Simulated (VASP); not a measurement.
Consider the following.

```xyz
3
Lattice="1.4659 -2.5390 0.0000 1.4659 2.5390 0.0000 0.0000 0.0000 3.1544" Properties=species:S:1:pos:R:3 pbc="T T T"
Al     0.0000     0.0000     0.0000
B      1.4659     0.8463     1.5772
B      1.4659    -0.8463     1.5772
```

Calculation: PBE GGA, VASP's PBE PAW potentials (set 64) (plane waves; VASP 6.6.1). Settings: 620 eV cut-off, 12×12×10 Γ-centred mesh, first-order Methfessel-Paxton smearing of 0.10 eV, potentials Al B.

Energy and stress use the plane-wave basis of the starting cell.

Problem. The ions, cell shape and volume at an external pressure of 30.0 GPa are relaxed. Give the cell that the relaxation ends in.

Solution. 
```xyz
3
Lattice="1.4507 -2.5126 0.0000 1.4507 2.5126 0.0000 0.0000 0.0000 3.1017" Properties=species:S:1:pos:R:3 pbc="T T T"
Al     0.0000     0.0000     0.0000
B      1.4507     0.8375     1.5508
B      1.4507    -0.8375     1.5508
```
Space group P6/mmm (191), at a tolerance of 0.03 Å.

Problem. How do energy and volume change from the first to the last step?

Solution. The energy (σ→0) changes by +45.1 meV/atom and the volume by -3.7 %, in 6 ionic steps.

The compound is AlB2 in the AlB2 type structure. This run relaxes it under an external pressure of 30 GPa. Symmetry was kept, so distortions that lower it aren't found. The electron count is odd and the run is not spin-polarised, which forces a metal.
